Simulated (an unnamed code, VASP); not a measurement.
# Nb (Nb wire along [111], 7 atoms a period): VASP beside the unnamed code, part 2 of 2

Aim: how closely do two programs agree when they are given the same cell, functional and k mesh? Of the first pair: The structure shown is the start of the unnamed-code relaxation below; VASP solves that cell, so the two are compared at the walk's first step.

VASP 6.6.1 and the unnamed code.

So far: The structure; the unnamed code: relaxation, PBE; VASP: single point, PBE, start cell, pair 1.

### Step 3. VASP: single point, PBE, start cell, pair 1 (continued)

Level of this step: PBE; plane waves and PAW (Nb_sv) (VASP).

Numbers of over 12 decimals in the logs are rounded to 6 here.

From OUTCAR (step 3):

```text
ion  position               nearest neighbor table
   1  0.500  0.500  0.000-   3 2.87   2 2.87   5 2.87   6 2.87   4 2.87   7 2.87
   2  0.296  0.389  0.333-   6 2.87   1 2.87   5 2.87
   3  0.500  0.721  0.333-   5 2.87   1 2.87   7 2.87
   4  0.704  0.389  0.333-   7 2.87   6 2.87   1 2.87
   5  0.296  0.611  0.667-   3 2.87   1 2.87   2 2.87
   6  0.500  0.279  0.667-   2 2.87   4 2.87   1 2.87
   7  0.704  0.611  0.667-   3 2.87   4 2.87   1 2.87

  LATTYP: Found a simple orthorhombic cell.
 ALAT       =     2.8665440000
 B/A-ratio  =     4.0051713841
 C/A-ratio  =     4.2577403312

 Subroutine GETGRP returns: Found  4 space group operations
 (whereof  2 operations were pure point group operations)

The static configuration has the point symmetry C_1h.
 The point group associated with its full space group is C_2h.

 Found     15 irreducible k-points:

   k-points           NKPTS =     15   k-points in BZ     NKDIM =     15   number of bands    NBANDS=     56

   dimension x,y,z NGX =    80 NGY =   80 NGZ =   20
   dimension x,y,z NGXF=   160 NGYF=  160 NGZF=   40

   ENCUT  =  400.0 eV  29.40 Ry    5.42 a.u.  18.72 19.90  4.67*2*pi/ulx,y,z

   NELECT =      91.0000    total number of electrons

 k-points in reciprocal lattice and weights: Automatic mesh
   0.00000000  0.00000000  0.00000000       0.036
   0.00000000  0.00000000  0.03571429       0.071
   0.00000000  0.00000000  0.07142857       0.071
   0.00000000  0.00000000  0.10714286       0.071
   0.00000000  0.00000000  0.14285714       0.071
   0.00000000  0.00000000  0.17857143       0.071
   0.00000000  0.00000000  0.21428571       0.071
   0.00000000  0.00000000  0.25000000       0.071
   0.00000000  0.00000000  0.28571429       0.071
[...]
0.00000000  0.00000000  0.46428571       0.071
   0.00000000  0.00000000  0.50000000       0.036

 average (electrostatic) potential at core
       1 -87.1356       2 -87.4051       3 -87.3983       4 -87.4070       5 -87.4045
       6 -87.3988       7 -87.4064

 E-fermi :   1.3291

 k-point     1 :       0.0000    0.0000    0.0000
  band No.  band energies     occupation
    ...
     42       0.4159      2.00000
     43       0.4216      2.00000
     44       0.7386      1.99999
     45       0.7947      1.99995
     46       1.0067      1.99684
     47       1.5605      0.01937
     48       1.5813      0.01281
     49       1.6177      0.00621
     50       1.7577      0.00038
     51       1.8504      0.00006
    ...

 k-point     2 :       0.0000    0.0000    0.0357
  band No.  band energies     occupation
    ...
     42       0.4093      2.00000
     43       0.4192      2.00000
     44       0.7689      1.99997
     45       0.8106      1.99994
     46       1.0133      1.99640
     47       1.5353      0.03183
     48       1.5591      0.01990
     49       1.6149      0.00657
     50       1.7404      0.00053
     51       1.8381      0.00008
    ...

 k-point     3 :       0.0000    0.0000    0.0714
  band No.  band energies     occupation
    ...
     42       0.3933      2.00000
     43       0.4144      2.00000
     44       0.8413      1.99988
     45       0.8751      1.99977
     46       1.0333      1.99463
     47       1.4717      0.10925
     48       1.4960      0.06865
     49       1.5911      0.01054
     50       1.7013      0.00117
     51       1.7990      0.00017
    ...

  Total      -13.2524366    -13.1302080    -18.5315860      0.0000000     -0.0384949      0.0000000
  in kB      -52.8603706    -52.3728342    -73.9174642      0.0000000     -0.1535456      0.0000000
  external PRESSURE =     -59.7168897 kB  Pullay stress =       0.0000000 kB

  energy-cutoff  :      400.00
  volume of cell :      401.68
      direct lattice vectors                 reciprocal lattice vectors
    11.481000000  0.000000000  0.000000000     0.087100427  0.000000000  0.000000000
     0.000000000 12.205000000  0.000000000     0.000000000  0.081933634  0.000000000
     0.000000000  0.000000000  2.866544000     0.000000000  0.000000000  0.348852137

 POSITION                                       TOTAL-FORCE (eV/Angst)
 -----------------------------------------------------------------------------------
      5.74052      6.10260      0.00000         0.000000     -0.000000     -0.000000
      3.40000      4.75130      0.95551         1.301949      0.761861     -0.026884
      5.74052      8.80521      0.95551         0.000000     -1.506570     -0.033430
      8.08105      4.75130      0.95551        -1.301949      0.761861     -0.026884
      3.40000      7.45391      1.91103         1.301949     -0.761861      0.026884
      5.74052      3.40000      1.91103         0.000000      1.506570      0.033430
      8.08105      7.45391      1.91103        -1.301949     -0.761861      0.026884
 -----------------------------------------------------------------------------------
    total drift:                               -0.244516      0.067421      0.071888

  FREE ENERGIE OF THE ION-ELECTRON SYSTEM (eV)
  ---------------------------------------------------
  free  energy   TOTEN  =       -61.0362663171 eV

  energy  without entropy=      -60.9287334894  energy(sigma->0) =      -60.98249990

 total charge
# of ion       s       p       d       tot
------------------------------------------
    1        2.208   6.010   2.443  10.662
    2        2.215   5.932   2.508  10.654
    3        2.214   5.933   2.506  10.653
    4        2.215   5.932   2.508  10.654
    5        2.215   5.932   2.508  10.654
    6        2.214   5.933   2.506  10.653
    7        2.215   5.932   2.508  10.654
--------------------------------------------------
tot         15.496  41.604  17.486  74.586

[... 3 further parts left out ...]
```

### Step 4. Side by side

Known differences besides the potentials themselves: the cutoff is 420 eV in the unnamed code and 400 eV in VASP. Total energies have different zeros and are not compared.

Forces (eV/Å; atoms numbered as in POSCAR):

```
atom        unnamed x, y, z           VASP x, y, z
 Nb1    0.000, 0.000, 0.000    0.000, 0.000, 0.000
 Nb2   1.294, 0.757, -0.028   1.302, 0.762, -0.027
 Nb3  0.000, -1.497, -0.035  0.000, -1.507, -0.033
 Nb4  -1.294, 0.757, -0.028  -1.302, 0.762, -0.027
 Nb5   1.294, -0.757, 0.028   1.302, -0.762, 0.027
 Nb6    0.000, 1.497, 0.035    0.000, 1.507, 0.033
 Nb7  -1.294, -0.757, 0.028  -1.302, -0.762, 0.027
```

The forces differ by 5.1 meV/Å r.m.s., which is 0.6 % of the r.m.s. force of 0.806 eV/Å (both taken over all components).

### Step 5. The unnamed code: relaxation, PBE

This run makes the geometry at which the two programs are then compared. The cell compared in this pair holds 379.48 Å³, against 401.68 Å³ for the pair before.

The structure compared here is the end of the unnamed-code relaxation.

This is the run of step 2 again, met here at its other cell.

### Step 6. VASP: single point, PBE, cell relaxed in part, pair 2

The same cell, functional, mesh and smearing now go to VASP, with its own data sets.

The input, INCAR:

```
SYSTEM = Nb
PREC = Accurate
ENCUT = 500
EDIFF = 1E-06
NELM = 120
ISMEAR = -1
SIGMA = 0.05
LREAL = .FALSE.
ALGO = Normal
GGA = PE
NBANDS = 56
LASPH = .TRUE.
LORBIT = 11
LWAVE = .FALSE.
LCHARG = .FALSE.
ISIF = 2
GGA_COMPAT = .FALSE.
KPAR = 2
```

The input, POSCAR:

```
Nb
1.0
   11.4810000000      0.0000000000      0.0000000000
    0.0000000000     12.2050000000      0.0000000000
    0.0000000000      0.0000000000      2.7081647768
Nb
7
Direct
    0.5000020420      0.5000084950      0.0000000000
    0.3048156806      0.3939869545      0.3250311145
    0.5000020420      0.7121565619      0.3233555649
    0.6951884034      0.3939869545      0.3250311145
    0.3048156806      0.6060300355      0.6749688855
    0.5000020420      0.2878604281      0.6766444351
    0.6951884034      0.6060300355      0.6749688855
```

The input, KPOINTS:

```
Automatic mesh
0
Gamma
1 1 28
0 0 0
```

Potentials, in the order of the species: Nb_sv (PBE family, release 64).

Command:

```bash
$ mpirun -np 2 vasp_std
```

The log of the run:

```text
[... set-up lines as in an earlier step ...]
 entering main loop
       N       E                     dE             d eps       ncg     rms          rms(c)
DAV:   1     0.982433513230E+03    0.98243E+03   -0.49267E+04  2176   0.142E+03
DAV:   2     0.389903501351E+02   -0.94344E+03   -0.91758E+03  2168   0.562E+02
DAV:   3    -0.592438516520E+02   -0.98234E+02   -0.95058E+02  2656   0.116E+02
DAV:   4    -0.704652799251E+02   -0.11221E+02   -0.10927E+02  3048   0.370E+01
[...]
DAV:  19    -0.621582237054E+02   -0.10601E-04   -0.10900E-05  1664   0.121E-02    0.354E-03
DAV:  20    -0.621582258868E+02   -0.21814E-05   -0.22863E-06  1472   0.739E-03    0.214E-03
DAV:  21    -0.621582259719E+02   -0.85089E-07   -0.29365E-07  1216   0.388E-03
   1 F= -.62158226E+02 E0= -.62114966E+02  d E =-.865198E-01
```

Parts of OUTCAR (step 6):

```text
  Total       -0.5647374     -0.4980283     -0.3067927      0.0000000      0.0198506      0.0000000
  in kB       -2.3843202     -2.1026745     -1.2952779      0.0000000      0.0838092      0.0000000
  external PRESSURE =      -1.9274242 kB  Pullay stress =       0.0000000 kB

 POSITION                                       TOTAL-FORCE (eV/Angst)
 -----------------------------------------------------------------------------------
      5.74052      6.10260      0.00000        -0.000000      0.000000      0.000000
      3.49959      4.80861      0.88024         0.006916      0.007798     -0.003631
      5.74052      8.69187      0.87570        -0.000000     -0.020335      0.001059
      7.98146      4.80861      0.88024        -0.006916      0.007798     -0.003631
      3.49959      7.39660      1.82793         0.006916     -0.007798      0.003631
      5.74052      3.51334      1.83246        -0.000000      0.020335     -0.001059
      7.98146      7.39660      1.82793        -0.006916     -0.007798      0.003631
 -----------------------------------------------------------------------------------
    total drift:                               -0.246546      0.069294      0.067719

  FREE ENERGIE OF THE ION-ELECTRON SYSTEM (eV)
  ---------------------------------------------------
  free  energy   TOTEN  =       -62.1582259719 eV

  energy  without entropy=      -62.0717061366  energy(sigma->0) =      -62.11496605

[... 1 part as in an earlier step ...]

[... 2 further parts left out ...]
[key lines of the parts left out:]
E-fermi :   1.5943
```

### Step 7. Side by side

What differs besides the data sets and the points named for the pairs above, as far as they apply: the cutoff is 420 eV in the unnamed code and 500 eV in VASP; the unnamed code's pressure holds a Pulay correction, VASP's none. Total energies have different zeros and are not compared.

The two programs side by side:

```
      quantity  unnamed  VASP  difference
pressure (GPa)   -0.08  -0.19       +0.12
```

The largest component of a force difference here is 19 meV/Å.

### Step 8. Outcome

| Quantity | Value |
| --- | --- |
| r.m.s. force difference (single point, PBE, start cell, pair 1) | 0.64 % of the r.m.s. force |
| difference in pressure (single point, PBE, cell relaxed in part, pair 2) | 0.12 GPa |
| r.m.s. force difference (single point, PBE, cell relaxed in part, pair 2) | 9.8 meV/Å |

In words: The r.m.s. force difference is 9.8 meV/Å (single point, PBE, cell relaxed in part, pair 2), within the 12 meV/Å picked in this series as the mark of a large difference. How closely two codes agree says nothing of how well the functional describes the real material.

[Lines on the potential files, build, host, timing and source positions are cut from VASP's logs without a mark.]

[Logs are printed without paths, hosts, clocks, repeated set-up lines and the standing remarks that a program may print on its own settings, such as how far it seeks lower states.]

[Hosts, paths, dates, database ids (printed as entryN), source tags and the programs' standing remarks are cut or masked in the printed files.]

[VASP runs that did not converge can be left out without a line of their own.]
